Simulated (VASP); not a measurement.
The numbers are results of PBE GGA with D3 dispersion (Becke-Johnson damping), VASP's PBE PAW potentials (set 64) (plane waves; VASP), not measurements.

VASP input:

### KPOINTS
```
K-points
0
Gamma
9 9 5
0 0 0
```

**INCAR**
```
ALGO  =  Fast
EDIFF  =  1E-5
EDIFFG  =  -0.03
ENCUT  =  400
GGA  =  PE
IBRION  =  2
ISIF  =  2
ISMEAR  =  0
IVDW  =  12
LASPH  =  T
LCHARG  =  F
LMAXMIX  =  4
LREAL  =  F
LWAVE  =  F
NELM  =  100
NELMIN  =  4
NSW  =  20
PREC  =  Normal
SIGMA  =  0.05
SYSTEM  =  ZrSe2
```

### POSCAR
```
ZrSe2
1
    3.7399218225     0.0000000000     0.0000000000
   -1.8699609113     3.2388675287     0.0000000000
    0.0000000000     0.0000000000     6.0387567377
Zr Se
1 2
Direct
  0.0000000000   0.0000000000   0.0000000000
  0.3333330000   0.6666670000   0.2550000000
  0.6666670000   0.3333330000   0.7450000000
```

POTCAR, in this order: Zr_sv Se (PBE.64 set). Program: vasp_std.

The run wrote:

**OUTCAR**
```
 ion  position               nearest neighbor table
   1  0.000  0.000  0.000-   2 2.65   3 2.65   3 2.65   2 2.65   3 2.65   2 2.65
   2  0.333  0.667  0.255-   1 2.65   1 2.65   1 2.65
   3  0.667  0.333  0.745-   1 2.65   1 2.65   1 2.65
  LATTYP: Found a hexagonal cell.
 ALAT       =     3.7399218225
 C/A-ratio  =     1.6146745906
 Subroutine PRICEL returns:
 Original cell was already a primitive cell.
 Subroutine GETGRP returns: Found 12 space group operations
The static configuration has the point symmetry D_3d.
The dynamic configuration has the point symmetry D_3d.
 Subroutine INISYM returns: Found 12 space group operations
 Subroutine IBZKPT returns following result:
 Found     50 irreducible k-points:

 Following reciprocal coordinates:
            Coordinates               Weight
  0.000000  0.000000  0.000000      1.000000
  0.111111  0.000000  0.000000      6.000000
  0.222222  0.000000  0.000000      6.000000
  0.333333 -0.000000  0.000000      6.000000
  0.444444  0.000000  0.000000      6.000000
  0.111111  0.111111  0.000000      6.000000
  0.222222  0.111111  0.000000     12.000000
...
```

File OSZICAR:
```
       N       E                     dE             d eps       ncg     rms          rms(c)
DAV:   1     0.150452113548E+03    0.15045E+03   -0.10427E+04  1600   0.113E+03
DAV:   2    -0.132993076058E+02   -0.16375E+03   -0.16145E+03  2200   0.283E+02
DAV:   3    -0.208172257809E+02   -0.75179E+01   -0.75071E+01  2712   0.572E+01
DAV:   4    -0.209601875682E+02   -0.14296E+00   -0.14294E+00  2184   0.694E+00
DAV:   5    -0.209626463006E+02   -0.24587E-02   -0.24586E-02  2456   0.713E-01    0.149E+01
RMM:   6    -0.194813142709E+02    0.14813E+01   -0.37413E+00  1774   0.107E+01    0.625E+00
RMM:   7    -0.194956610201E+02   -0.14347E-01   -0.14307E+00  1988   0.562E+00    0.224E+00
RMM:   8    -0.195060589011E+02   -0.10398E-01   -0.34069E-01  1889   0.352E+00    0.112E+00
RMM:   9    -0.194926603465E+02    0.13399E-01   -0.23317E-01  2040   0.262E+00    0.650E-01
RMM:  10    -0.194899558311E+02    0.27045E-02   -0.50740E-02  2106   0.133E+00    0.279E-01
RMM:  11    -0.194912503944E+02   -0.12946E-02   -0.20217E-02  2213   0.714E-01    0.177E-01
RMM:  12    -0.194916802361E+02   -0.42984E-03   -0.51758E-03  2285   0.392E-01    0.525E-02
RMM:  13    -0.194918510274E+02   -0.17079E-03   -0.17294E-03  2302   0.189E-01    0.299E-02
RMM:  14    -0.194919235134E+02   -0.72486E-04   -0.59077E-04  2215   0.157E-01    0.610E-02
RMM:  15    -0.194919427512E+02   -0.19238E-04   -0.34389E-04  2075   0.117E-01    0.271E-02
RMM:  16    -0.194919560477E+02   -0.13296E-04   -0.12462E-04  1698   0.542E-02    0.245E-02
RMM:  17    -0.194919610559E+02   -0.50082E-05   -0.51502E-05  1521   0.385E-02
   1 F= -.20704149E+02 E0= -.20704148E+02  d E =-.207041E+02
       N       E                     dE             d eps       ncg     rms          rms(c)
DAV:   1    -0.195161168887E+02   -0.24161E-01   -0.18747E+00  1776   0.657E+00    0.728E-01
RMM:   2    -0.195205917009E+02   -0.44748E-02   -0.58634E-02  1627   0.130E+00    0.305E-01
RMM:   3    -0.195211759308E+02   -0.58423E-03   -0.71838E-03  1816   0.475E-01    0.169E-01
RMM:   4    -0.195212479469E+02   -0.72016E-04   -0.13296E-03  1855   0.198E-01    0.382E-02
RMM:   5    -0.195212669305E+02   -0.18984E-04   -0.33601E-04  1866   0.930E-02    0.347E-02
RMM:   6    -0.195212713345E+02   -0.44039E-05   -0.90087E-05  1669   0.412E-02
   2 F= -.20734390E+02 E0= -.20734363E+02  d E =-.302414E-01
       N       E                     dE             d eps       ncg     rms          rms(c)
DAV:   1    -0.195248822048E+02   -0.36153E-02   -0.11970E+00  1656   0.525E+00    0.584E-01
RMM:   2    -0.195278928328E+02   -0.30106E-02   -0.38679E-02  1633   0.106E+00    0.232E-01
RMM:   3    -0.195282909106E+02   -0.39808E-03   -0.47938E-03  1821   0.395E-01    0.132E-01
RMM:   4    -0.195283405181E+02   -0.49608E-04   -0.93826E-04  1767   0.163E-01    0.273E-02
RMM:   5    -0.195283556056E+02   -0.15087E-04   -0.23448E-04  1861   0.738E-02    0.253E-02
RMM:   6    -0.195283597748E+02   -0.41692E-05   -0.66708E-05  1552   0.359E-02
   3 F= -.20742159E+02 E0= -.20742057E+02  d E =-.380099E-01
```

### OUTCAR
```
------------------------ aborting loop because EDIFF is reached ----------------------------------------
 Edisp (eV)   -1.21380
  FORCE on cell =-STRESS in cart. coord.  units (eV):
  Direction    XX          YY          ZZ          XY          YZ          ZX
  --------------------------------------------------------------------------------------
  Total      -0.03195    -0.03195    -0.01605     0.00000     0.00000    -0.00000
  in kB      -0.69984    -0.69984    -0.35156     0.00000     0.00000    -0.00000
  external pressure =       -0.58 kB  Pullay stress =        0.00 kB
  volume of cell :       73.15
      direct lattice vectors                 reciprocal lattice vectors
     3.739921822  0.000000000  0.000000000     0.267385268  0.154374946  0.000000000
    -1.869960911  3.238867529  0.000000000     0.000000000  0.308749892  0.000000000
     0.000000000  0.000000000  6.038756738     0.000000000  0.000000000  0.165597000
  FREE ENERGIE OF THE ION-ELECTRON SYSTEM (eV)
  ---------------------------------------------------
  free  energy   TOTEN  =       -20.7421585106 eV

  energy  without entropy=      -20.7419560377  energy(sigma->0) =      -20.74205727

 reached required accuracy - stopping structural energy minimisation
```
(Selected blocks of OUTCAR.)

CONTCAR:
```
ZrSe2
   1.00000000000000
     3.7399218224999999    0.0000000000000000    0.0000000000000000
    -1.8699609113000000    3.2388675287000002    0.0000000000000000
     0.0000000000000000    0.0000000000000000    6.0387567377000000
  Zr              Se
     1     2
Direct
     0.0000000000000000    0.0000000000000000    0.0000000000000000
     0.3333330000000032    0.6666669999999968    0.2644782798203970
     0.6666669999999968    0.3333330000000032    0.7355217201796030
```

### OUTCAR
```
 val. band max:        4.9939955096   @ k =   0.0000   0.0000   0.0000

 cond. band min:       5.0567935604   @ k =   0.0000   0.4444   0.4000


 Fermi energy:         5.0035112882

 k-point     1 :       0.0000    0.0000    0.0000
  band No.  band energies     occupation
      1     -44.5838      2.00000
      2     -22.6418      2.00000
      3     -22.5218      2.00000
      4     -22.5218      2.00000
      5      -8.5531      2.00000
      6      -7.1571      2.00000
      7      -0.1399      2.00000
      8       2.2338      2.00000
      9       2.2338      2.00000
     10       4.8844      1.99925
     11       4.8844      1.99924
     12       4.9940      1.21218
     13       5.9368      0.00000
     14       5.9368      0.00000
     15       6.2303      0.00000
     16       8.9589      0.00000

 k-point     2 :       0.1111    0.0000    0.0000
  band No.  band energies     occupation
      1     -44.5821      2.00000
      2     -22.6360      2.00000
      3     -22.5469      2.00000
      4     -22.5272      2.00000
      5      -8.4360      2.00000
      6      -7.1668      2.00000
      7       0.0399      2.00000
      8       2.0552      2.00000
      9       2.2950      2.00000
     10       3.8876      2.00000
     11       4.4417      2.00000
     12       4.8744      1.99974
     13       5.9486      0.00000
     14       6.3705      0.00000
     15       6.4795      0.00000
     16       8.7235      0.00000

 k-point     3 :       0.2222    0.0000    0.0000
  band No.  band energies     occupation
      1     -44.5778      2.00000
      2     -22.6222      2.00000
      3     -22.6083      2.00000
      4     -22.5409      2.00000
      5      -8.1217      2.00000
      6      -7.1917      2.00000
      7       0.5313      2.00000
      8       1.7401      2.00000
      9       2.3879      2.00000
     10       2.4180      2.00000
     11       3.8670      2.00000
     12       4.2781      2.00000
     13       5.6839      0.00000
...
```

The compound is ZrSe2 in the 1T layered structure. This run relaxes the ions in a fixed cell. Symmetry was kept, so distortions that lower it aren't found.
